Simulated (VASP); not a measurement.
# TiO₂: screened Coulomb integrals of an active space by constrained RPA

TiO₂, molecule in box, 3 atoms in the cell. PBE, constrained RPA for the effective Coulomb interaction; PAW potentials O_GW, Ti_sv_GW (PBE set).

Target states: HOMO-1 to LUMO+1; Empty bands asked for: 150; Cutoff of the response function (eV): 100.

## Input

INCAR.step1:
```
ENCUT = 420 ; PREC = Accurate
ISMEAR = -1 ; SIGMA = 0.02
LASPH = T ; EDIFF = 1E-7
GGA = PE ; ALGO = Normal
NELM = 150 ; LWAVE = T
LCHARG = F
```

INCAR.step2, as INCAR.step1 but for:
```
- ALGO = Normal
- NELM = 150
+ ALGO = Exact
+ NELM = 1
+ NBANDS = 162
+ LOPTICS = T
```

INCAR.step3:
```
SYSTEM = TiO2
ENCUT = 420
PREC = Accurate
ISMEAR = -1
SIGMA = 0.02
LASPH = .True.
GGA = PE
ALGO = CRPA
NBANDS = 164
ENCUTGW = 100
PRECFOCK = Fast
LOCALIZED_BASIS = BLOCH
LWAVE = .False.
LCHARG = .False.
NCRPA_BANDS = 11 12 13 14
NTARGET_STATES = 11 12 13 14
```

KPOINTS:
```
k-points
0
Gamma
  1 1 1
```

POSCAR:
```
TiO2
1.0
    7.4800000000      0.0000000000      0.0000000000
    0.0000000000      6.9200000000      0.0000000000
    0.0000000000      0.0000000000      6.7200000000
O Ti
2 1
Direct
    0.6321590900      0.6026589600      0.5908333300
    0.3678409100      0.4053179100      0.4091666700
    0.5270788700      0.3973410400      0.5740178500
```

Commands (each step's output is kept before the next begins):
```
cat potpaw_PBE.64/O_GW/POTCAR potpaw_PBE.64/Ti_sv_GW/POTCAR > POTCAR
cp INCAR.step1 INCAR
mpirun -np 4 vasp_std > vasp.out
cp INCAR.step2 INCAR
mpirun -np 4 vasp_std > vasp.out
cp INCAR.step3 INCAR
mpirun -np 4 vasp_std > vasp.out
```

## Result

- Screened Coulomb integral, mean over all pairs of target states (eV): 7.33
- Bare Coulomb integral, mean over all pairs (eV): 9.79
- Screened exchange between different states, mean (eV): 0.22
- Bare exchange between different states, mean (eV): 0.28

Screened density-density integrals (eV):

| State | 1 | 2 | 3 | 4 |
|---|---|---|---|---|
| 1 | 8.68 | 7.94 | 6.41 | 7.54 |
| 2 | 7.94 | 8.84 | 6.29 | 7.24 |
| 3 | 6.41 | 6.29 | 6.65 | 6.87 |
| 4 | 7.54 | 7.24 | 6.87 | 8.52 |

Screened exchange integrals (eV):

| State | 1 | 2 | 3 | 4 |
|---|---|---|---|---|
| 1 | 8.68 | 0.37 | 0.11 | 0.14 |
| 2 | 0.37 | 8.84 | 0.07 | 0.06 |
| 3 | 0.11 | 0.07 | 6.65 | 0.56 |
| 4 | 0.14 | 0.06 | 0.56 | 8.52 |

Bare density-density integrals (eV):

| State | 1 | 2 | 3 | 4 |
|---|---|---|---|---|
| 1 | 12.36 | 11.66 | 7.69 | 9.56 |
| 2 | 11.66 | 13.01 | 7.15 | 8.41 |
| 3 | 7.69 | 7.15 | 8.75 | 9.93 |
| 4 | 9.56 | 8.41 | 9.93 | 13.68 |

Limits: the molecule sits in a small periodic box, and no larger one was tried.

VASP 6.6.1 took 292 s on 4 cores (AMD EPYC 9R45 (Zen 5)), a shared host.
